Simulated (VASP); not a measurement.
Computed with PBE GGA with D3 dispersion (Becke-Johnson damping), VASP's PBE PAW potentials (set 64) (plane waves; VASP).

VASP input:

KPOINTS:
```
K-points
0
gamma
 12 12 1
```

**INCAR**
```
# general
SYSTEM  = MoTe2 monolayer
PREC    = Normal
ENCUT   = 400   # plane-wave cut-off (eV)
LREAL   = F   # projection in real space or not
LASPH   = T

# electronic loop
EDIFF   = 1E-5   # SCF stop (eV)
NELM    = 100   # most electronic steps
NELMIN  = 4
ALGO    = Normal   # blocked Davidson
LMAXMIX = 4

# smearing
ISMEAR  = 0   # Gaussian
SIGMA   = 0.05

# functional
GGA     = PE
IVDW    = 12   # D3, Becke-Johnson

# ions
IBRION  = 2   # conjugate gradients
NSW     = 50
ISIF    = 4   # ions and shape, fixed volume
EDIFFG  = -0.03   # ionic stop

# output
LWAVE   = T
LCHARG  = F
```

POSCAR:
```
MoTe2 monolayer
1.0
  3.4934971899   0.0000000000   0.0000000000
 -1.7467485949   3.0254569029   0.0000000000
  0.0000000000   0.0000000000  19.1911023629
Te Mo
2 1
Cartesian
 -0.0000017467   2.0169722771  11.3586761377
 -0.0000017467   2.0169722771   7.8324262252
  1.7467503417   1.0084846258   9.5955511815
```

POTCAR, in this order: Te Mo_sv (PBE.64 set). Program: vasp_std.

Output of the run:

OUTCAR:
```
 ion  position               nearest neighbor table
   1  0.333  0.667  0.592-   3 2.68   3 2.68   3 2.68   2 3.53
   2  0.333  0.667  0.408-   3 2.68   3 2.68   3 2.68   1 3.53
   3  0.667  0.333  0.500-   1 2.68   2 2.68   1 2.68   2 2.68   1 2.68   2 2.68
  LATTYP: Found a hexagonal cell.
 ALAT       =     3.4934971899
 C/A-ratio  =     5.4933785029
 Subroutine PRICEL returns:
 Original cell was already a primitive cell.
 Subroutine GETGRP returns: Found 12 space group operations
The static configuration has the point symmetry D_3h.
The dynamic configuration has the point symmetry D_3h.
 Subroutine INISYM returns: Found 12 space group operations
 Subroutine IBZKPT returns following result:
 Found     19 irreducible k-points:

 Following reciprocal coordinates:
            Coordinates               Weight
  0.000000  0.000000  0.000000      1.000000
  0.083333  0.000000  0.000000      6.000000
  0.166667  0.000000  0.000000      6.000000
  0.250000  0.000000  0.000000      6.000000
  0.333333 -0.000000  0.000000      6.000000
  0.416667 -0.000000  0.000000      6.000000
  0.500000  0.000000  0.000000      3.000000
  0.083333  0.083333  0.000000      6.000000
  0.166667  0.083333  0.000000     12.000000
  0.250000  0.083333  0.000000     12.000000
  0.333333  0.083333  0.000000     12.000000
  0.416667  0.083333  0.000000     12.000000
  0.166667  0.166667  0.000000      6.000000
  0.250000  0.166667  0.000000     12.000000
  0.333333  0.166667  0.000000     12.000000
  0.416667  0.166667  0.000000      6.000000
  0.250000  0.250000  0.000000      6.000000
  0.333333  0.250000  0.000000     12.000000
  0.333333  0.333333  0.000000      2.000000
   k-points           NKPTS =     19   k-points in BZ     NKDIM =     19   number of bands    NBANDS=     17
   number of dos      NEDOS =    301   number of ions     NIONS =      3
   total plane-waves  NPLWV =  31104
...
```

OSZICAR:
```
       N       E                     dE             d eps       ncg     rms          rms(c)
DAV:   1     0.113203843044E+03    0.11320E+03   -0.12061E+04   942   0.973E+02
DAV:   2    -0.117774289874E+02   -0.12498E+03   -0.12357E+03   887   0.211E+02
DAV:   3    -0.184032580831E+02   -0.66258E+01   -0.65980E+01   905   0.442E+01
DAV:   4    -0.185486050488E+02   -0.14535E+00   -0.14520E+00   961   0.636E+00
DAV:   5    -0.185500301128E+02   -0.14251E-02   -0.14243E-02   927   0.668E-01    0.165E+01
DAV:   6    -0.181533038025E+02    0.39673E+00   -0.35978E+00   695   0.123E+01    0.646E+00
DAV:   7    -0.181383633917E+02    0.14940E-01   -0.37426E+00   711   0.984E+00    0.447E+00
DAV:   8    -0.179370328530E+02    0.20133E+00   -0.10095E+00   699   0.582E+00    0.162E+00
DAV:   9    -0.179388328163E+02   -0.18000E-02   -0.92558E-02   835   0.179E+00    0.800E-01
DAV:  10    -0.179337848250E+02    0.50480E-02   -0.22570E-02   770   0.961E-01    0.234E-01
DAV:  11    -0.179335597595E+02    0.22507E-03   -0.13144E-03   856   0.239E-01    0.101E-01
DAV:  12    -0.179335823708E+02   -0.22611E-04   -0.26578E-04   826   0.873E-02    0.395E-02
DAV:  13    -0.179335637102E+02    0.18661E-04   -0.54250E-04   779   0.118E-01    0.389E-02
DAV:  14    -0.179336127253E+02   -0.49015E-04   -0.48752E-05   744   0.378E-02    0.265E-02
DAV:  15    -0.179336938507E+02   -0.81125E-04   -0.39618E-05   677   0.356E-02    0.589E-03
DAV:  16    -0.179337222939E+02   -0.28443E-04   -0.63159E-06   586   0.117E-02    0.400E-03
DAV:  17    -0.179337399843E+02   -0.17690E-04   -0.23202E-06   558   0.605E-03    0.181E-03
DAV:  18    -0.179337554357E+02   -0.15451E-04   -0.21939E-06   552   0.445E-03    0.190E-03
DAV:  19    -0.179337640569E+02   -0.86212E-05   -0.30742E-07   377   0.296E-03
   1 F= -.19160545E+02 E0= -.19160545E+02  d E =-.191605E+02
       N       E                     dE             d eps       ncg     rms          rms(c)
DAV:   1    -0.180805981512E+02   -0.14684E+00   -0.46202E+00   646   0.181E+01    0.199E+00
DAV:   2    -0.180065832899E+02    0.74015E-01   -0.48809E-01   768   0.376E+00    0.133E+00
DAV:   3    -0.179859127657E+02    0.20671E-01   -0.14698E-01   691   0.223E+00    0.803E-01
DAV:   4    -0.179743033059E+02    0.11609E-01   -0.46435E-02   842   0.118E+00    0.416E-01
DAV:   5    -0.179736192207E+02    0.68409E-03   -0.59151E-03   833   0.445E-01    0.153E-01
DAV:   6    -0.179728291290E+02    0.79009E-03   -0.18450E-03   831   0.200E-01    0.960E-02
DAV:   7    -0.179726302546E+02    0.19887E-03   -0.33816E-04   783   0.762E-02    0.286E-02
DAV:   8    -0.179725369266E+02    0.93328E-04   -0.26107E-04   834   0.694E-02    0.139E-02
DAV:   9    -0.179725871781E+02   -0.50251E-04   -0.18574E-05   645   0.179E-02    0.107E-02
DAV:  10    -0.179726653321E+02   -0.78154E-04   -0.15415E-05   579   0.168E-02    0.680E-03
DAV:  11    -0.179727016770E+02   -0.36345E-04   -0.41370E-06   558   0.848E-03    0.416E-03
DAV:  12    -0.179727298258E+02   -0.28149E-04   -0.55748E-06   623   0.791E-03    0.882E-04
DAV:  13    -0.179727394832E+02   -0.96574E-05   -0.52537E-07   462   0.302E-03
   2 F= -.19200347E+02 E0= -.19200347E+02  d E =-.398018E-01
       N       E                     dE             d eps       ncg     rms          rms(c)
DAV:   1    -0.179786035316E+02   -0.58737E-02   -0.16710E-01   646   0.342E+00    0.365E-01
DAV:   2    -0.179760098211E+02    0.25937E-02   -0.13508E-02   779   0.641E-01    0.218E-01
DAV:   3    -0.179753762443E+02    0.63358E-03   -0.43160E-03   681   0.393E-01    0.152E-01
DAV:   4    -0.179749367634E+02    0.43948E-03   -0.16008E-03   841   0.213E-01    0.670E-02
DAV:   5    -0.179749277284E+02    0.90350E-05   -0.22970E-04   822   0.909E-02    0.223E-02
DAV:   6    -0.179749419529E+02   -0.14225E-04   -0.75480E-05   558   0.438E-02    0.222E-02
DAV:   7    -0.179749751561E+02   -0.33203E-04   -0.11315E-05   481   0.152E-02    0.769E-03
DAV:   8    -0.179750435287E+02   -0.68373E-04   -0.15312E-05   626   0.153E-02    0.476E-03
DAV:   9    -0.179750780287E+02   -0.34500E-04   -0.44723E-06   582   0.678E-03    0.366E-03
DAV:  10    -0.179750986378E+02   -0.20609E-04   -0.38377E-06   596   0.586E-03    0.173E-03
DAV:  11    -0.179751037357E+02   -0.50979E-05   -0.82711E-07   467   0.255E-03
   3 F= -.19202606E+02 E0= -.19202606E+02  d E =-.420605E-01
       N       E                     dE             d eps       ncg     rms          rms(c)
DAV:   1    -0.179900907184E+02   -0.14992E-01   -0.35747E-01   646   0.468E+00    0.732E-01
DAV:   2    -0.179857399112E+02    0.43508E-02   -0.37723E-02   678   0.104E+00    0.338E-01
DAV:   3    -0.179843264992E+02    0.14134E-02   -0.95297E-03   662   0.563E-01    0.123E-01
DAV:   4    -0.179837228929E+02    0.60361E-03   -0.35081E-03   856   0.307E-01    0.149E-01
DAV:   5    -0.179835634191E+02    0.15947E-03   -0.51111E-04   758   0.121E-01    0.188E-02
DAV:   6    -0.179835838671E+02   -0.20448E-04   -0.43928E-05   782   0.367E-02    0.167E-02
DAV:   7    -0.179836452304E+02   -0.61363E-04   -0.11619E-05   543   0.137E-02    0.470E-03
DAV:   8    -0.179836987160E+02   -0.53486E-04   -0.60870E-06   572   0.916E-03    0.275E-03
DAV:   9    -0.179837715391E+02   -0.72823E-04   -0.20145E-05   639   0.121E-02    0.176E-03
DAV:  10    -0.179837808892E+02   -0.93501E-05   -0.14904E-06   522   0.392E-03
   4 F= -.19206072E+02 E0= -.19206072E+02  d E =-.346600E-02
       N       E                     dE             d eps       ncg     rms          rms(c)
DAV:   1    -0.180612998863E+02   -0.77528E-01   -0.32446E+00   646   0.141E+01    0.212E+00
DAV:   2    -0.180217876272E+02    0.39512E-01   -0.33338E-01   686   0.309E+00    0.989E-01
DAV:   3    -0.180095953355E+02    0.12192E-01   -0.85650E-02   654   0.169E+00    0.373E-01
DAV:   4    -0.180045728634E+02    0.50225E-02   -0.32302E-02   838   0.930E-01    0.436E-01
DAV:   5    -0.180034338159E+02    0.11390E-02   -0.41158E-03   754   0.343E-01    0.594E-02
DAV:   6    -0.180035433582E+02   -0.10954E-03   -0.45441E-04   778   0.120E-01    0.491E-02
DAV:   7    -0.180038191683E+02   -0.27581E-03   -0.85160E-05   703   0.408E-02    0.173E-02
DAV:   8    -0.180040890948E+02   -0.26993E-03   -0.66767E-05   660   0.303E-02    0.794E-03
DAV:   9    -0.180043518044E+02   -0.26271E-03   -0.91986E-05   696   0.291E-02    0.597E-03
DAV:  10    -0.180044012940E+02   -0.49490E-04   -0.17906E-05   673   0.133E-02    0.497E-03
DAV:  11    -0.180044227187E+02   -0.21425E-04   -0.86945E-06   631   0.897E-03    0.174E-03
DAV:  12    -0.180044242821E+02   -0.15634E-05   -0.10533E-06   495   0.392E-03
   5 F= -.19211183E+02 E0= -.19211183E+02  d E =-.857668E-02
       N       E                     dE             d eps       ncg     rms          rms(c)
DAV:   1    -0.180086154699E+02   -0.41928E-02   -0.87606E-02   646   0.232E+00    0.362E-01
DAV:   2    -0.180075502148E+02    0.10653E-02   -0.93726E-03   678   0.516E-01    0.169E-01
DAV:   3    -0.180072012671E+02    0.34895E-03   -0.23927E-03   654   0.281E-01    0.615E-02
DAV:   4    -0.180070557578E+02    0.14551E-03   -0.86795E-04   846   0.152E-01    0.745E-02
DAV:   5    -0.180070027164E+02    0.53041E-04   -0.13038E-04   782   0.606E-02    0.928E-03
DAV:   6    -0.180070047679E+02   -0.20515E-05   -0.99563E-06   451   0.179E-02
   6 F= -.19211222E+02 E0= -.19211222E+02  d E =-.861610E-02
```

### OUTCAR
```
------------------------ aborting loop because EDIFF is reached ----------------------------------------
 Edisp (eV)   -1.20422
  FORCE on cell =-STRESS in cart. coord.  units (eV):
  Direction    XX          YY          ZZ          XY          YZ          ZX
  --------------------------------------------------------------------------------------
  Total      -0.10721    -0.10721    -0.05186    -0.00000    -0.00000     0.00000
  in kB      -0.84686    -0.84686    -0.40962    -0.00000    -0.00000     0.00000
  external pressure =       -0.70 kB  Pullay stress =        0.00 kB
  volume of cell :      202.84
      direct lattice vectors                 reciprocal lattice vectors
     3.504790111  0.000000000 -0.000000000     0.285323791  0.164731793 -0.000000000
    -1.752395055  3.035236795  0.000000000    -0.000000000  0.329463586 -0.000000000
     0.000000000  0.000000000 19.067629206     0.000000000 -0.000000000  0.052444905
 POSITION                                       TOTAL-FORCE (eV/Angst)
 -----------------------------------------------------------------------------------
     -0.00000      2.02349     11.34958        -0.000000     -0.000000      0.026455
     -0.00000      2.02349      7.71805        -0.000000     -0.000000     -0.026455
      1.75240      1.01174      9.53381         0.000000      0.000000     -0.000000
 -----------------------------------------------------------------------------------
    total drift:                               -0.002543      0.001477      0.000000
  FREE ENERGIE OF THE ION-ELECTRON SYSTEM (eV)
  ---------------------------------------------------
  free  energy   TOTEN  =       -19.2112219178 eV

  energy  without entropy=      -19.2112219178  energy(sigma->0) =      -19.21122192

 reached required accuracy - stopping structural energy minimisation
```
(Selected blocks of OUTCAR.)

### CONTCAR
```
MoTe2 monolayer
   1.00000000000000
     3.5047901107062973    0.0000000000044130   -0.0000000000000000
    -1.7523950552991649    3.0352367949468291    0.0000000000000000
     0.0000000000000000    0.0000000000000000   19.0676292059506416
  Te              Mo
     2     1
Direct
     0.3333330000000032    0.6666669999999968    0.5952278003543844
     0.3333330000000032    0.6666669999999968    0.4047721996456156
     0.6666669999999968    0.3333330000000032    0.5000000000000000
```

The cell is a sheet with vacuum, built from MoTe2 (2H layered).
